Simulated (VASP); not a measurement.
Output of a VASP run:

File OUTCAR:
```
 ion  position               nearest neighbor table
   1  0.250  0.998  0.795-   8 2.29   6 2.36   6 2.36   7 2.42   7 2.42   5 2.47   4 2.66   4 2.66
                             2 2.95   2 2.95
   2  0.750  0.002  0.205-   7 2.29   5 2.36   5 2.36   8 2.42   8 2.42   6 2.47   3 2.66   3 2.66
                             1 2.95   1 2.95
   3  0.750  0.502  0.295-   6 2.29   8 2.36   8 2.36   5 2.42   5 2.42   7 2.47   2 2.66   2 2.66
                             4 2.95   4 2.95
   4  0.250  0.498  0.705-   5 2.29   7 2.36   7 2.36   6 2.42   6 2.42   8 2.47   1 2.66   1 2.66
                             3 2.95   3 2.95
   5  0.250  0.203  0.414-   4 2.29   2 2.36   2 2.36   3 2.42   3 2.42   1 2.47   6 2.91   6 2.91
  LATTYP: Found a simple orthorhombic cell.
 ALAT       =     3.4527811997
 B/A-ratio  =     1.5089100495
 C/A-ratio  =     1.6941888622
 Subroutine PRICEL returns:
 Original cell was already a primitive cell.
 Subroutine GETGRP returns: Found  8 space group operations
The static configuration has the point symmetry S_2 .
 The point group associated with its full space group is D_2h.
The dynamic configuration has the point symmetry S_2 .
The overall configuration has the point symmetry S_2 .
 Subroutine INISYM returns: Found  8 space group operations
 Subroutine IBZKPT returns following result:
 Found     96 irreducible k-points:

 Following reciprocal coordinates:
            Coordinates               Weight
  0.000000  0.000000  0.000000      1.000000
  0.100000  0.000000  0.000000      2.000000
  0.200000  0.000000  0.000000      2.000000
  0.300000  0.000000  0.000000      2.000000
  0.400000  0.000000  0.000000      2.000000
  0.500000  0.000000  0.000000      1.000000
  0.000000  0.142857  0.000000      2.000000
  0.100000  0.142857  0.000000      4.000000
  0.200000  0.142857  0.000000      4.000000
  0.300000  0.142857  0.000000      4.000000
  0.400000  0.142857  0.000000      4.000000
  0.500000  0.142857  0.000000      2.000000
  0.000000  0.285714  0.000000      2.000000
  0.100000  0.285714  0.000000      4.000000
  0.200000  0.285714  0.000000      4.000000
  0.300000  0.285714  0.000000      4.000000
  0.400000  0.285714  0.000000      4.000000
  0.500000  0.285714  0.000000      2.000000
  0.000000  0.428571  0.000000      2.000000
  0.100000  0.428571  0.000000      4.000000
  0.200000  0.428571  0.000000      4.000000
  0.300000  0.428571  0.000000      4.000000
  0.400000  0.428571  0.000000      4.000000
  0.500000  0.428571  0.000000      2.000000
  0.000000  0.000000  0.166667      2.000000
  0.100000  0.000000  0.166667      4.000000
  0.200000  0.000000  0.166667      4.000000
  0.300000  0.000000  0.166667      4.000000
  0.400000  0.000000  0.166667      4.000000
  0.500000  0.000000  0.166667      2.000000
  0.000000  0.142857  0.166667      4.000000
  0.100000  0.142857  0.166667      8.000000
  0.200000  0.142857  0.166667      8.000000
  0.300000  0.142857  0.166667      8.000000
  0.400000  0.142857  0.166667      8.000000
  0.500000  0.142857  0.166667      4.000000
  0.000000  0.285714  0.166667      4.000000
  0.100000  0.285714  0.166667      8.000000
  0.200000  0.285714  0.166667      8.000000
  0.300000  0.285714  0.166667      8.000000
   k-points           NKPTS =     96   k-points in BZ     NKDIM =     96   number of bands    NBANDS=     34
   number of dos      NEDOS =    601   number of ions     NIONS =      8
   total plane-waves  NPLWV =  34560
   dimension x,y,z NGX =    24 NGY =   36 NGZ =   40
   dimension x,y,z NGXF=    48 NGYF=   72 NGZF=   80
   ions per type =               4   4
   PREC   = accura    normal or accurate (medium, high low for compatibility)
   ISTART =      0    job   : 0-new  1-cont  2-samecut
   ICHARG =      2    charge: 1-file 2-atom 10-const
   ISPIN  =      2    spin polarized calculation?
   LNONCOLLINEAR =      F non collinear calculations
   LSORBIT =      F    spin-orbit coupling
   INIWAV =      1    electr: 0-lowe 1-rand  2-diag
...
```

**OSZICAR**
```
       N       E                     dE             d eps       ncg     rms          rms(c)
DAV:   1     0.314486036828E+03    0.31449E+03   -0.21063E+04 13056   0.153E+03
DAV:   2    -0.873979398461E+02   -0.40188E+03   -0.39278E+03 13056   0.373E+02
DAV:   3    -0.123739258370E+03   -0.36341E+02   -0.35171E+02 15422   0.131E+02
DAV:   4    -0.125667613347E+03   -0.19284E+01   -0.18937E+01 17240   0.276E+01
DAV:   5    -0.125725650954E+03   -0.58038E-01   -0.57775E-01 17208   0.453E+00    0.249E+01
DAV:   6    -0.127629609955E+03   -0.19040E+01   -0.15414E+02 16890   0.148E+02    0.303E+01
DAV:   7    -0.112924820231E+03    0.14705E+02   -0.54996E+01 16238   0.101E+02    0.526E+00
DAV:   8    -0.113422500584E+03   -0.49768E+00   -0.83274E+00 17426   0.178E+01    0.461E+00
DAV:   9    -0.113441799646E+03   -0.19299E-01   -0.66531E-01 16678   0.914E+00    0.159E+00
DAV:  10    -0.113458196076E+03   -0.16396E-01   -0.23740E-01 20036   0.436E+00    0.383E-01
DAV:  11    -0.113463741411E+03   -0.55453E-02   -0.17648E-02 14714   0.943E-01    0.191E-01
DAV:  12    -0.113464755431E+03   -0.10140E-02   -0.17047E-03 17758   0.355E-01    0.967E-02
DAV:  13    -0.113464866646E+03   -0.11121E-03   -0.13287E-03 16874   0.260E-01    0.509E-02
DAV:  14    -0.113464950085E+03   -0.83440E-04   -0.15236E-04 13778   0.101E-01    0.256E-02
DAV:  15    -0.113464955056E+03   -0.49708E-05   -0.27549E-05 19032   0.517E-02    0.120E-02
DAV:  16    -0.113464961280E+03   -0.62242E-05   -0.10300E-05 19938   0.278E-02    0.430E-03
DAV:  17    -0.113464965933E+03   -0.46526E-05   -0.21643E-06 15160   0.940E-03    0.277E-03
DAV:  18    -0.113464966511E+03   -0.57787E-06   -0.10246E-06 14580   0.849E-03    0.947E-04
DAV:  19    -0.113464966558E+03   -0.47505E-07   -0.52349E-08  6984   0.181E-03
   1 F= -.11346497E+03 E0= -.11346497E+03  d E =0.000000E+00  mag=     1.3172
       N       E                     dE             ncg
```

File OUTCAR:
```
------------------------ aborting loop because EDIFF is reached ----------------------------------------
  FORCE on cell =-STRESS in cart. coord.  units (eV):
  Direction    XX          YY          ZZ          XY          YZ          ZX
  --------------------------------------------------------------------------------------
  Total        0.0726032      0.3447130      0.1261304      0.0000000      0.0000000      0.0000000
  in kB        1.1054367      5.2485085      1.9204278      0.0000000      0.0000000      0.0000000
  external PRESSURE =       2.7581243 kB  Pullay stress =       0.0000000 kB
  volume of cell :      105.23
      direct lattice vectors                 reciprocal lattice vectors
     3.452781200  0.000000000  0.000000000     0.289621596  0.000000000  0.000000000
     0.000000000  5.209936251  0.000000000     0.000000000  0.191940928  0.000000000
     0.000000000  0.000000000  5.849663452     0.000000000  0.000000000  0.170950006
 POSITION                                       TOTAL-FORCE (eV/Angst)
 -----------------------------------------------------------------------------------
      0.86320      5.20198      4.65093         0.000000      0.007396     -0.009765
      2.58959      0.00795      1.19873         0.000000     -0.007396      0.009765
      2.58959      2.61292      1.72610         0.000000     -0.007396     -0.009765
      0.86320      2.59701      4.12356        -0.000000      0.007396      0.009765
      0.86320      1.05971      2.42130         0.000000     -0.014677      0.008351
      2.58959      4.15023      3.42837         0.000000      0.014677     -0.008351
      2.58959      1.54526      5.34613         0.000000      0.014677      0.008351
      0.86320      3.66468      0.50354         0.000000     -0.014677     -0.008351
 -----------------------------------------------------------------------------------
    total drift:                                0.000000      0.000000     -0.000000
  FREE ENERGIE OF THE ION-ELECTRON SYSTEM (eV)
  ---------------------------------------------------
  free  energy   TOTEN  =      -113.4649665584 eV

  energy  without entropy=     -113.4649665584  energy(sigma->0) =     -113.46496656

 total charge

# of ion       s       p       d       tot
------------------------------------------
    1        0.431   0.559   7.518   8.508
    2        0.431   0.559   7.518   8.508
    3        0.431   0.559   7.518   8.508
    4        0.431   0.559   7.518   8.508
    5        1.213   1.538   0.110   2.861
    6        1.213   1.538   0.110   2.861
    7        1.213   1.538   0.110   2.861
    8        1.213   1.538   0.110   2.861
--------------------------------------------------
tot          6.577   8.387  30.511  45.475

 magnetization (x)

# of ion       s       p       d       tot
------------------------------------------
    1        0.003  -0.003   0.358   0.358
    2        0.003  -0.003   0.358   0.358
    3        0.003  -0.003   0.358   0.358
    4        0.003  -0.003   0.358   0.358
    5        0.006  -0.009  -0.005  -0.007
    6        0.006  -0.009  -0.005  -0.007
    7        0.006  -0.009  -0.005  -0.007
    8        0.006  -0.009  -0.005  -0.007
--------------------------------------------------
tot          0.039  -0.050   1.415   1.404

 Electric field gradients after diagonalization (V/A^2)
 (convention: |V_zz| > |V_xx| > |V_yy|)
----------------------------------------------------------------------
 ion       V_xx      V_yy      V_zz     asymmetry (V_yy - V_xx)/ V_zz
----------------------------------------------------------------------
   1      -2.108    -0.921     3.029       0.392
   2      -2.108    -0.921     3.029       0.392
   3      -2.108    -0.921     3.029       0.392
   4      -2.108    -0.921     3.029       0.392
   5     -88.018   -14.095   102.113       0.724
...
```
(Selected blocks of OUTCAR.)

**POSCAR**
```
CoAs
1
    3.4527811997     0.0000000000     0.0000000000
   -0.0000000000     5.2099362511     0.0000000000
    0.0000000000     0.0000000000     5.8496634523
Co As
4 4
Direct
  0.2500000000   0.9984732939   0.7950769731
  0.7500000000   0.0015267061   0.2049230269
  0.7500000000   0.5015267061   0.2950769731
  0.2500000000   0.4984732939   0.7049230269
  0.2500000000   0.2034016027   0.4139204393
  0.7500000000   0.7965983973   0.5860795607
  0.7500000000   0.2965983973   0.9139204393
  0.2500000000   0.7034016027   0.0860795607
```

Task: Write an INCAR and KPOINTS that could have produced this output.

Result: Several could match; the one computed here: the input of the run itself, r2SCAN meta-GGA, plane waves, VASP's PBE PAW potentials (set 64).

### INCAR
```
# general
SYSTEM   =  CoAs
PREC     =  Accurate
ENCUT    =  400
LREAL    =  .FALSE.
LASPH    =  .TRUE.

# electronic loop
EDIFF    =  1E-7
NELM     =  100
ALGO     =  Normal
LMAXMIX  =  4
LMIXTAU  =  .TRUE.

# smearing
ISMEAR   =  -5

# functional
METAGGA  =  R2SCAN

# spin
ISPIN    =  2
MAGMOM   =  ...

# ions
ISIF     =  2

# output
LWAVE    =  .FALSE.
LCHARG   =  .FALSE.
LORBIT   =  11
NEDOS    =  601

# other
LEFG     =  .TRUE.
```

### KPOINTS_OPT
```
k-points along high-symmetry lines
5
Line-mode
Reciprocal
  0.000000   0.000000   0.000000 ! GAMMA
  0.000000   0.500000   0.000000 ! X

  0.000000   0.500000   0.000000 ! X
  0.500000   0.500000   0.000000 ! S

  0.500000   0.500000   0.000000 ! S
  0.500000   0.000000   0.000000 ! Y

  0.500000   0.000000   0.000000 ! Y
  0.000000   0.000000   0.000000 ! GAMMA

  0.000000   0.000000   0.000000 ! GAMMA
  0.000000   0.000000  -0.500000 ! Z

  0.000000   0.000000  -0.500000 ! Z
  0.000000   0.500000  -0.500000 ! U

  0.000000   0.500000  -0.500000 ! U
  0.500000   0.500000  -0.500000 ! R

  0.500000   0.500000  -0.500000 ! R
  0.500000   0.000000  -0.500000 ! T

  0.500000   0.000000  -0.500000 ! T
  0.000000   0.000000  -0.500000 ! Z

  0.000000   0.500000   0.000000 ! X
  0.000000   0.500000  -0.500000 ! U

  0.500000   0.000000   0.000000 ! Y
  0.500000   0.000000  -0.500000 ! T

  0.500000   0.500000   0.000000 ! S
  0.500000   0.500000  -0.500000 ! R
```

KPOINTS:
```
Automatic mesh
0
Gamma
10 7 6
0 0 0
```

POTCAR, in this order: Co As (PBE.64 set). Program: vasp_std.

For a metal the tetrahedron method with Blöchl corrections gives inexact stress and forces.

The compound is CoAs in the sg62 structure. It was relaxed first. The run started spin-polarised and ended ferromagnetic, with 0.358 μB on each Co.
